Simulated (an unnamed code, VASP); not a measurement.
**AlGa3N4 (random wurtzite alloy of AlN and GaN): VASP beside the unnamed code**

Aim: how closely do two programs agree when they are given the same cell, functional and k mesh? Of the first pair: The structure shown is the start of the unnamed-code relaxation below; VASP solves that cell, so the two are compared at the walk's first step.

Method: plane waves, with VASP 6.6.1 beside it; PBE, in the unnamed code.

**1. Starting point**

The cell holds 72 atoms: 27 Ga, 36 N and 9 Al. Cell: a = 9.509 Å, b = 9.509 Å, c = 10.268 Å, α = 90.0°, β = 90.0°, γ = 120.0°. It derives from AlN (wurtzite), repeated 3×3×2. Wurtzite AlN, 3 x 3 x 2 conventional cells, 27 of 36 Al sites given to Ga at random (x = 0.750), lattice by Vegard's rule (a = 3.17 A, c = 5.134 A); (so at first; earlier steps may have moved the atoms), displaced by a Gaussian of 0.02 A.

Coordinates:

```cif
data_structure
_symmetry_space_group_name_H-M 'P 1'
_symmetry_Int_Tables_number 1
_cell_length_a 9.5094
_cell_length_b 9.5094
_cell_length_c 10.2684
_cell_angle_alpha 90.000
_cell_angle_beta 90.000
_cell_angle_gamma 120.000
_cell_volume 804.15
loop_
_atom_site_label
_atom_site_type_symbol
_atom_site_fract_x
_atom_site_fract_y
_atom_site_fract_z
_atom_site_occupancy
Ga1 Ga 0.00175 0.00210 0.00105 1
Ga2 Ga 0.00143 0.00160 0.49913 1
Ga3 Ga 0.99935 0.33637 0.00044 1
Ga4 Ga 0.10874 0.55464 0.24852 1
Ga5 Ga 0.00174 0.33774 0.49649 1
Ga6 Ga 0.99629 0.66498 0.99737 1
Ga7 Ga 0.99402 0.66393 0.50255 1
Ga8 Ga 0.11449 0.89010 0.74909 1
Ga9 Ga 0.33365 0.99807 0.50203 1
Ga10 Ga 0.44528 0.22201 0.74905 1
Ga11 Ga 0.33671 0.33259 0.99941 1
Ga12 Ga 0.33645 0.33559 0.50214 1
Ga13 Ga 0.45063 0.55955 0.75186 1
Ga14 Ga 0.32956 0.66641 0.99887 1
Ga15 Ga 0.44166 0.88616 0.25007 1
Ga16 Ga 0.44650 0.89162 0.74882 1
Ga17 Ga 0.67038 0.00341 0.00178 1
Ga18 Ga 0.77935 0.22243 0.24835 1
Ga19 Ga 0.66785 0.00378 0.50260 1
Ga20 Ga 0.78241 0.22057 0.75348 1
Ga21 Ga 0.66573 0.33304 0.99827 1
Ga22 Ga 0.66505 0.33264 0.49685 1
Ga23 Ga 0.77555 0.55487 0.74888 1
Ga24 Ga 0.66554 0.66649 0.00157 1
Ga25 Ga 0.77633 0.88647 0.24942 1
Ga26 Ga 0.66676 0.66094 0.50283 1
Ga27 Ga 0.77718 0.88965 0.74876 1
N28 N 0.11097 0.22508 0.06127 1
N29 N 0.99678 0.00157 0.30975 1
N30 N 0.10949 0.22443 0.56129 1
N31 N 0.00296 0.00469 0.80995 1
N32 N 0.10482 0.55230 0.06108 1
N33 N 0.99881 0.33456 0.31163 1
N34 N 0.11028 0.55478 0.56201 1
N35 N 0.99953 0.33496 0.81019 1
N36 N 0.11083 0.88759 0.05920 1
N37 N 0.99681 0.66460 0.31023 1
N38 N 0.11146 0.88868 0.56306 1
N39 N 0.00172 0.67032 0.80805 1
N40 N 0.44712 0.22272 0.06030 1
N41 N 0.33067 0.99882 0.31269 1
N42 N 0.44485 0.21937 0.55901 1
N43 N 0.33177 0.00002 0.81292 1
N44 N 0.44570 0.55825 0.06225 1
N45 N 0.33441 0.33682 0.31381 1
N46 N 0.44976 0.56214 0.56055 1
N47 N 0.33562 0.33569 0.80789 1
N48 N 0.44431 0.88882 0.06575 1
N49 N 0.33176 0.66651 0.31038 1
N50 N 0.44091 0.88823 0.56241 1
N51 N 0.33695 0.66968 0.81013 1
N52 N 0.78067 0.22515 0.05775 1
N53 N 0.66830 0.99816 0.31273 1
N54 N 0.77529 0.22581 0.56345 1
N55 N 0.66850 0.00348 0.81109 1
N56 N 0.77683 0.55571 0.06320 1
N57 N 0.66769 0.33260 0.30963 1
N58 N 0.77949 0.55816 0.56171 1
N59 N 0.66476 0.33157 0.81234 1
N60 N 0.78169 0.89610 0.06066 1
N61 N 0.66814 0.66565 0.31068 1
N62 N 0.78006 0.88810 0.55718 1
N63 N 0.66422 0.66569 0.81094 1
Al64 Al 0.11106 0.22216 0.24814 1
Al65 Al 0.11062 0.22395 0.74726 1
Al66 Al 0.10683 0.55214 0.74993 1
Al67 Al 0.10931 0.88932 0.25377 1
Al68 Al 0.33719 0.00104 0.00055 1
Al69 Al 0.44667 0.22703 0.24820 1
Al70 Al 0.44396 0.55234 0.24909 1
Al71 Al 0.33231 0.66557 0.50026 1
Al72 Al 0.77488 0.55350 0.24915 1
```

**2. The unnamed code: relaxation, PBE**

The unnamed code runs on its default PAW (the set named soft_2) files.

The two programs are compared at the cell with which this relaxation starts, whose forces are those of its first step.

input.yaml reads:

```yaml
crystal:
  lattice:
    - [9.5094, 0.0, 0.0]
    - [-4.7547, 8.23538, 0.0]
    - [0.0, 0.0, 10.2684]
  atoms:
    - { symbol: Ga, position: [0.00175, 0.0021, 0.00105] }
    - { symbol: "N", position: [0.11097, 0.22508, 0.06127] }
    - { symbol: Al, position: [0.11106, 0.22216, 0.24814] }
    - { symbol: "N", position: [0.99678, 0.00157, 0.30975] }
    - { symbol: Ga, position: [0.00143, 0.0016, 0.49913] }
    - { symbol: "N", position: [0.1095, 0.22444, 0.56129] }
    - { symbol: Al, position: [0.11062, 0.22395, 0.74726] }
    - { symbol: "N", position: [0.00297, 0.00469, 0.80995] }
    - { symbol: Ga, position: [0.99935, 0.33636, 0.00044] }
    - { symbol: "N", position: [0.10482, 0.5523, 0.06108] }
    - { symbol: Ga, position: [0.10874, 0.55464, 0.24852] }
    - { symbol: "N", position: [0.99882, 0.33456, 0.31163] }
    - { symbol: Ga, position: [0.00174, 0.33774, 0.49649] }
    - { symbol: "N", position: [0.11028, 0.55478, 0.56201] }
    - { symbol: Al, position: [0.10683, 0.55214, 0.74993] }
    - { symbol: "N", position: [0.99953, 0.33496, 0.81019] }
    - { symbol: Ga, position: [0.99629, 0.66498, 0.99737] }
    - { symbol: "N", position: [0.11083, 0.88759, 0.0592] }
    - { symbol: Al, position: [0.10931, 0.88932, 0.25377] }
    - { symbol: "N", position: [0.99681, 0.6646, 0.31023] }
    - { symbol: Ga, position: [0.99403, 0.66393, 0.50255] }
    - { symbol: "N", position: [0.11146, 0.88868, 0.56306] }
    - { symbol: Ga, position: [0.11449, 0.8901, 0.74909] }
    - { symbol: "N", position: [0.00172, 0.67031, 0.80805] }
    - { symbol: Al, position: [0.33719, 0.00105, 0.00055] }
    - { symbol: "N", position: [0.44712, 0.22272, 0.0603] }
    - { symbol: Al, position: [0.44667, 0.22703, 0.2482] }
    - { symbol: "N", position: [0.33068, 0.99883, 0.31269] }
    - { symbol: Ga, position: [0.33365, 0.99807, 0.50203] }
    - { symbol: "N", position: [0.44485, 0.21937, 0.55901] }
    - { symbol: Ga, position: [0.44529, 0.22201, 0.74905] }
    - { symbol: "N", position: [0.33177, 2.0e-05, 0.81292] }
    - { symbol: Ga, position: [0.33671, 0.33259, 0.99941] }
    - { symbol: "N", position: [0.4457, 0.55825, 0.06225] }
    - { symbol: Al, position: [0.44396, 0.55234, 0.24909] }
    - { symbol: "N", position: [0.33441, 0.33681, 0.31381] }
    - { symbol: Ga, position: [0.33645, 0.33559, 0.50214] }
    - { symbol: "N", position: [0.44977, 0.56214, 0.56055] }
    - { symbol: Ga, position: [0.45063, 0.55955, 0.75186] }
    - { symbol: "N", position: [0.33563, 0.33569, 0.80789] }
    - { symbol: Ga, position: [0.32957, 0.66641, 0.99887] }
    - { symbol: "N", position: [0.4443, 0.88882, 0.06575] }
    - { symbol: Ga, position: [0.44167, 0.88617, 0.25007] }
    - { symbol: "N", position: [0.33177, 0.66652, 0.31038] }
    - { symbol: Al, position: [0.33231, 0.66557, 0.50026] }
    - { symbol: "N", position: [0.44091, 0.88823, 0.56241] }
    - { symbol: Ga, position: [0.4465, 0.89162, 0.74882] }
    - { symbol: "N", position: [0.33694, 0.66968, 0.81013] }
    - { symbol: Ga, position: [0.67038, 0.00341, 0.00178] }
    - { symbol: "N", position: [0.78067, 0.22515, 0.05775] }
    - { symbol: Ga, position: [0.77935, 0.22243, 0.24835] }
    - { symbol: "N", position: [0.6683, 0.99816, 0.31273] }
    - { symbol: Ga, position: [0.66785, 0.00378, 0.5026] }
    - { symbol: "N", position: [0.77529, 0.22581, 0.56345] }
    - { symbol: Ga, position: [0.78241, 0.22057, 0.75348] }
    - { symbol: "N", position: [0.66851, 0.00349, 0.81109] }
    - { symbol: Ga, position: [0.66573, 0.33304, 0.99827] }
    - { symbol: "N", position: [0.77682, 0.55571, 0.0632] }
    - { symbol: Al, position: [0.77488, 0.5535, 0.24915] }
    - { symbol: "N", position: [0.66769, 0.3326, 0.30963] }
    - { symbol: Ga, position: [0.66505, 0.33264, 0.49685] }
    - { symbol: "N", position: [0.77949, 0.55817, 0.56171] }
    - { symbol: Ga, position: [0.77556, 0.55488, 0.74888] }
    - { symbol: "N", position: [0.66477, 0.33157, 0.81234] }
    - { symbol: Ga, position: [0.66554, 0.66649, 0.00157] }
    - { symbol: "N", position: [0.78169, 0.8961, 0.06066] }
    - { symbol: Ga, position: [0.77633, 0.88647, 0.24942] }
    - { symbol: "N", position: [0.66814, 0.66565, 0.31068] }
    - { symbol: Ga, position: [0.66676, 0.66094, 0.50283] }
    - { symbol: "N", position: [0.78006, 0.88809, 0.55718] }
    - { symbol: Ga, position: [0.77718, 0.88965, 0.74876] }
    - { symbol: "N", position: [0.66422, 0.66569, 0.81094] }
kpoints:
  mp_grid: { grid: [1, 1, 1] }
hamiltonian:
  xc: pbe
scf:
  occupations: { method: gaussian, width: 0.05 }
output:
  forces: true
relax:
  f_tol: 0.05
  max_steps: 150
  cell: {}
```

Launch:

```bash
$ dft run input.yaml --threads 4 --pin off --max-ram 8192MiB --backend cpu --events-out ev --progress --plain --runs-dir out
```

Numbers of over 12 decimals in the logs are rounded to 6 here.

What it wrote:

```text
Engine: dft, aarch64-unknown-linux-gnu
Pseudopotentials: kind: paw
Pseudopotential: Ga, paw, valence charge 13, recommended cutoff 420 eV (normal), Ga.paw
Pseudopotential: N, paw, valence charge 5, recommended cutoff 420 eV (normal), N.paw
Pseudopotential: Al, paw, valence charge 3, recommended cutoff 420 eV (normal), Al.paw
Functional definition: PBE
  parameter kappa = 0.804
  parameter beta = 0.066725
  exchange = pbe_x(kappa = kappa, mu = beta*pi^2/3)
  correlation = pbe_c(beta = beta)
Crystal: 72 atoms, lattice volume = 804.155 Å³
Basis set: ecut = 420 eV, 15743 PW (Γ), exchange–correlation on 128×128×144 points (8 copies of the dense FFT grid, shifted against one another)
Bands: 351, of which v1, the nominal top of the filled ones, is band 279 counted from 1 (278 counted from 0)
Symmetry: 1 space group operations
Space group: P1 (ITA 1), of the structure as read, at distance tolerance 9.3e-5 Å
k-points: 1
Non-local potential: Ga, projectors of the file, l = 0: 2, l = 1: 2, l = 2: 3, l = 3: 1
Non-local potential: N, projectors of the file, l = 0: 2, l = 1: 2, l = 2: 1
Non-local potential: Al, projectors of the file, l = 0: 2, l = 1: 2, l = 2: 1
PAW form: soft (Blöchl's): semilocal exchange-correlation on the pseudo side does not see the compensation charge
PAW one-centre angular grid: Ga, 590 points (default); XC on 64 Gauss nodes
PAW one-centre angular grid: N, 110 points (default); XC on 64 Gauss nodes
PAW one-centre angular grid: Al, 110 points (default); XC on 64 Gauss nodes
Initial density: superposition of atomic densities (neutral atoms: chi_scale 0, normalization atom), corrected by the library's trained network
Initial wavefunctions: pseudopotential atomic-orbital guess
Functional: x = pbe(κ = 0.804, μ = 0.219515), c = pbe(β = 0.066725)
SCF iter   1: F=—  HF=-120845.108876 eV  |F-HF|=—  |Δ(HF+E_count)|=         —  Δρ=5.30e-3  dr2=2.17e-1  ethr=1.77e-3  ⟨swp⟩=6.0  Hψ=1333  notcnv=0
preconditioner: auto → Resta (q_TF=auto, 2.567 Å⁻¹)  ε∞=4.7  [insulator: Δε(μ)=2.408 eV  Ē_g=16.145 eV  σ=0.050 eV  W_gap=1.00  n_scr=224 (ndim 8)  ℏωp=30.9 eV  f_vac=0.000  D(μ)=0.00/eV (n_scr^D=0)  ε∞_Penn≈4.7]
SCF iter   2: F=—  HF=-120845.063398 eV  |F-HF|=—  |Δ(HF+E_count)|=   4.55e-2  Δρ=2.16e-3  dr2=2.33e-2  ethr=3.89e-5  ⟨swp⟩=2.0  Hψ=666  notcnv=0  defer=42
SCF iter   3: F=—  HF=-120845.064887 eV  |F-HF|=—  |Δ(HF+E_count)|=   1.49e-3  Δρ=9.84e-4  dr2=6.20e-3  ethr=4.17e-6  ⟨swp⟩=1.0  Hψ=285  notcnv=0  defer=42
SCF iter   4: F=—  HF=-120845.066548 eV  |F-HF|=—  |Δ(HF+E_count)|=   1.66e-3  Δρ=2.45e-4  dr2=4.49e-4  ethr=1.11e-6  ⟨swp⟩=3.0  Hψ=564  notcnv=0  defer=42
SCF iter   5: F=—  HF=-120845.066480 eV  |F-HF|=—  |Δ(HF+E_count)|=   6.80e-5  Δρ=1.15e-4  dr2=8.12e-5  ethr=8.05e-8  ⟨swp⟩=2.0  Hψ=563  notcnv=0  defer=42
SCF iter   6: F=—  HF=-120845.066195 eV  |F-HF|=—  |Δ(HF+E_count)|=   2.85e-4  Δρ=3.50e-5  dr2=1.09e-5  ethr=1.46e-8  ⟨swp⟩=2.0  Hψ=564  notcnv=0  defer=42
SCF iter   7: F=—  HF=-120845.066199 eV  |F-HF|=—  |Δ(HF+E_count)|=   3.69e-6  Δρ=1.42e-5  dr2=1.45e-6  ethr=1.96e-9  ⟨swp⟩=2.0  Hψ=630  notcnv=0  defer=66
SCF iter   8: F=-120845.066200 eV  HF=-120845.066200 eV  |F-HF|=4.55e-8  |Δ(HF+E_count)|=   4.95e-7  Δρ=3.13e-6  dr2=8.22e-8  ethr=1.79e-11  ⟨swp⟩=2.0  Hψ=1198  notcnv=0
SCF 1 converged in 8 iterations: F = -120845.066200 eV  dr2 = 8.22e-8
  greatest PAW one-centre occupation: 0.995 electrons in one spin orbital (limit 2), on the Ga atom at site 10 (counted from 0), in its partial waves of l = 2
relax step   1: F+E_penalty+E_count = -120845.06619972 eV  Δ(F+E_penalty+E_count) = +0.000e0 eV  max|allowed force component| = 1.481e0 eV/Å  Δτ_max = 0.0000 Å  P = +5.824 GPa  Ω = 804.155 Å³  (8 SCF iters, dr2 threshold 1.00e-7 eV, accepted)
Crystal: 72 atoms, lattice volume = 817.928 Å³
Basis set: ecut = 420 eV, 15989 PW (Γ), exchange–correlation on 128×128×144 points (8 copies of the dense FFT grid, shifted against one another)
Initial density: handed on by an earlier stage of this run
Initial wavefunctions: those handed on with the density
iter 1 solved again at ethr=7.25e-5 eV; its pass at ethr=3.10e-3 eV (dr2=4.04e-1 eV) is discarded
SCF iter   1: F=—  HF=-120846.627821 eV  |F-HF|=—  |Δ(HF+E_count)|=         —  Δρ=8.09e-3  dr2=4.09e-1  ethr=7.25e-5  ⟨swp⟩=5.0  Hψ=1567  notcnv=0
preconditioner: auto → Resta (q_TF=auto, 2.560 Å⁻¹)  ε∞=4.7  [insulator: Δε(μ)=2.260 eV  Ē_g=16.018 eV  σ=0.050 eV  W_gap=1.00  n_scr=224 (ndim 8)  ℏωp=30.7 eV  f_vac=0.005  D(μ)=0.00/eV (n_scr^D=0)  ε∞_Penn≈4.7]
SCF iter   2: F=—  HF=-120846.531314 eV  |F-HF|=—  |Δ(HF+E_count)|=   9.65e-2  Δρ=3.55e-3  dr2=6.92e-2  ethr=7.25e-5  ⟨swp⟩=2.0  Hψ=511  notcnv=0
SCF iter   3: F=—  HF=-120846.518518 eV  |F-HF|=—  |Δ(HF+E_count)|=   1.28e-2  Δρ=1.04e-3  dr2=7.87e-3  ethr=1.24e-5  ⟨swp⟩=3.0  Hψ=718  notcnv=0
[...]
atom  32  N      0.00008480    -0.00013368     0.00039725
  atom  33  Ga     0.00005179     0.00024914    -0.00008205
  atom  34  N     -0.00000097    -0.00007684     0.00065451
  atom  35  Al    -0.00030849    -0.00007253    -0.00008738
  atom  36  N      0.00001088     0.00037233    -0.00003094
  atom  37  Ga     0.00022379    -0.00036368    -0.00004002
  atom  38  N     -0.00017870     0.00004774     0.00002415
  atom  39  Ga     0.00053040     0.00003240    -0.00030409
  atom  40  N      0.00008143     0.00009105     0.00006981
  atom  41  Ga    -0.00005214    -0.00057462    -0.00025098
  atom  42  N      0.00003316    -0.00012485    -0.00000548
  atom  43  Ga     0.00050828    -0.00023239    -0.00013692
  atom  44  N      0.00064636    -0.00025658     0.00028531
  atom  45  Al     0.00009727    -0.00011920    -0.00036281
  atom  46  N     -0.00006358     0.00017358     0.00008118
  atom  47  Ga     0.00003510     0.00020500    -0.00001846
  atom  48  N      0.00015031     0.00025420     0.00008670
  atom  49  Ga     0.00068896     0.00011232     0.00028560
  atom  50  N     -0.00013845     0.00014720     0.00009841
  atom  51  Ga     0.00041326    -0.00047684    -0.00012552
  atom  52  N     -0.00003403     0.00010837     0.00015155
  atom  53  Ga     0.00054836     0.00049260    -0.00033361
  atom  54  N     -0.00006553     0.00001182     0.00012880
  atom  55  Ga    -0.00101094    -0.00052174    -0.00007102
[...]
atom  65  Ga     0.00010582    -0.00014782    -0.00000591
  atom  66  N      0.00011128     0.00018156     0.00010455
  atom  67  Ga    -0.00060269     0.00025625     0.00008546
  atom  68  N     -0.00024764    -0.00021509    -0.00015273
  atom  69  Ga     0.00066445     0.00019034     0.00025890
  atom  70  N      0.00014440     0.00006333    -0.00017007
  atom  71  Ga    -0.00042328    -0.00071885    -0.00029162
  atom  72  N      0.00005682     0.00016904     0.00014927
  max |Σ_I F_I| component: 1.66e-4 eV/Å
--- Stress (GPa, compression-positive) ---
        0.001876      -0.000048       0.000185
       -0.000048       0.002192       0.000348
        0.000185       0.000329      -0.002223
  P = ⅓ Tr σ = 0.0006 GPa (0.006 kbar)
--- Relaxed structure (5 steps of the walk, 5 accepted, 2 SCFs on fresh bases) ---
  F+E_penalty+E_count = -120846.95585394 eV   max|allowed force component| = 1.011e-3 eV/Å   (the final SCF, on the basis selected at the relaxed cell)
  cell:  # Å, volume = 826.6544 Å³
    - [9.608436, 6.357752282249482e-5, 0.000157721]
    - [-4.804163, 8.321603, -0.000243517]
    - [0.00017031, -0.000205304, 10.338621]
  atoms:
    - { symbol: Ga, position: [0.00221585, 0.00163972, 0.00104194] }
    - { symbol: N, position: [0.110795, 0.223139, 0.066662] }
    - { symbol: Al, position: [0.112783, 0.222951, 0.250815] }
    - { symbol: N, position: [1.006315, 0.00367891, 0.307137] }
    - { symbol: Ga, position: [0.0015537, 0.00178799, 0.498786] }
    - { symbol: N, position: [0.112029, 0.222678, 0.566290] }
    - { symbol: Al, position: [0.111713, 0.223643, 0.751017] }
    - { symbol: N, position: [0.00328013, 0.00653521, 0.810053] }
    - { symbol: Ga, position: [1.001506, 0.334055, -0.00139024] }
    - { symbol: N, position: [0.111368, 0.555855, 0.061549] }
    - { symbol: Ga, position: [0.112083, 0.556256, 0.251052] }
    - { symbol: N, position: [1.003399, 0.331104, 0.310630] }
    - { symbol: Ga, position: [0.00229447, 0.335104, 0.501187] }
    - { symbol: N, position: [0.116692, 0.559417, 0.563718] }
    - { symbol: Al, position: [0.111508, 0.555734, 0.749806] }
    - { symbol: N, position: [1.006215, 0.337076, 0.806464] }
    - { symbol: Ga, position: [1.000756, 0.668195, 1.001007] }
    - { symbol: N, position: [0.116322, 0.891934, 0.064271] }
    - { symbol: Al, position: [0.111490, 0.890296, 0.249689] }
    - { symbol: N, position: [0.997722, 0.670411, 0.307073] }
    - { symbol: Ga, position: [1.001483, 0.667432, 0.498852] }
    - { symbol: N, position: [0.111657, 0.889698, 0.561193] }
    - { symbol: Ga, position: [0.112183, 0.890036, 0.751414] }
    - { symbol: N, position: [0.00293204, 0.664306, 0.809651] }
    - { symbol: Al, position: [0.332939, 0.000907184, 0.00340712] }
    - { symbol: N, position: [0.441475, 0.217335, 0.064644] }
    - { symbol: Al, position: [0.443344, 0.223183, 0.249681] }
    - { symbol: N, position: [0.330615, 1.003419, 0.306565] }
    - { symbol: Ga, position: [0.333195, 1.000035, 0.497610] }
    - { symbol: N, position: [0.444065, 0.222584, 0.560551] }
    - { symbol: Ga, position: [0.442890, 0.221952, 0.751411] }
    - { symbol: N, position: [0.333419, 0.000687277, 0.818289] }
    - { symbol: Ga, position: [0.333109, 0.333329, 1.002567] }
    - { symbol: N, position: [0.443778, 0.556258, 0.067115] }
    - { symbol: Al, position: [0.443667, 0.554882, 0.252134] }
    - { symbol: N, position: [0.333257, 0.333528, 0.305305] }
    - { symbol: Ga, position: [0.332537, 0.333939, 0.497914] }
    - { symbol: N, position: [0.441642, 0.558282, 0.557868] }
    - { symbol: Ga, position: [0.442555, 0.554888, 0.748921] }
    - { symbol: N, position: [0.328004, 0.331508, 0.811082] }
    - { symbol: Ga, position: [0.333595, 0.667291, 0.999771] }
    - { symbol: N, position: [0.441465, 0.891432, 0.059209] }
    - { symbol: Ga, position: [0.442733, 0.888164, 0.249759] }
    - { symbol: N, position: [0.336118, 0.664543, 0.315380] }
    - { symbol: Al, position: [0.332605, 0.666823, 0.500820] }
    - { symbol: N, position: [0.440887, 0.884129, 0.558632] }
    - { symbol: Ga, position: [0.442274, 0.888754, 0.749999] }
    - { symbol: N, position: [0.327890, 0.664191, 0.809210] }
    - { symbol: Ga, position: [0.665606, 0.000271644, -0.000515152] }
[...]
- { symbol: Ga, position: [0.778789, 0.224017, 0.249604] }
[...]
- { symbol: Ga, position: [0.665513, -0.000332758, 0.499645] }
[...]
- { symbol: Ga, position: [0.779429, 0.224206, 0.749796] }
[...]
- { symbol: Ga, position: [0.665404, 0.333727, 1.002115] }
    - { symbol: N, position: [0.778517, 0.556450, 0.066227] }
    - { symbol: Al, position: [0.777478, 0.556290, 0.250589] }
    - { symbol: N, position: [0.663542, 0.336399, 0.305942] }
    - { symbol: Ga, position: [0.666159, 0.333962, 0.497363] }
    - { symbol: N, position: [0.777975, 0.556210, 0.559684] }
    - { symbol: Ga, position: [0.778591, 0.556101, 0.749808] }
    - { symbol: N, position: [0.666347, 0.333984, 0.812048] }
    - { symbol: Ga, position: [0.665797, 0.665939, 0.00196191] }
    - { symbol: N, position: [0.778286, 0.889772, 0.060018] }
    - { symbol: Ga, position: [0.779148, 0.888736, 0.249604] }
    - { symbol: N, position: [0.663830, 0.661518, 0.306464] }
    - { symbol: Ga, position: [0.665647, 0.666603, 0.497430] }
    - { symbol: N, position: [0.778400, 0.889048, 0.559369] }
    - { symbol: Ga, position: [0.779048, 0.889869, 0.749780] }
    - { symbol: N, position: [0.665884, 0.666510, 0.811424] }
```

Run time: 55 s. Hardware: 4 threads of Arm Neoverse V1, shared host; peak memory 1.2 GiB.

(Part 1 of 2 ends here.)

[Lines on the potential files, build, host, timing and source positions are cut from VASP's logs without a mark.]

[Logs are printed without paths, hosts, clocks, repeated set-up lines and the standing remarks that a program may print on its own settings, such as how far it seeks lower states.]

[Hosts, paths, dates, database ids (printed as entryN), source tags and the programs' standing remarks are cut or masked in the printed files.]

[VASP runs that did not converge can be left out without a line of their own.]
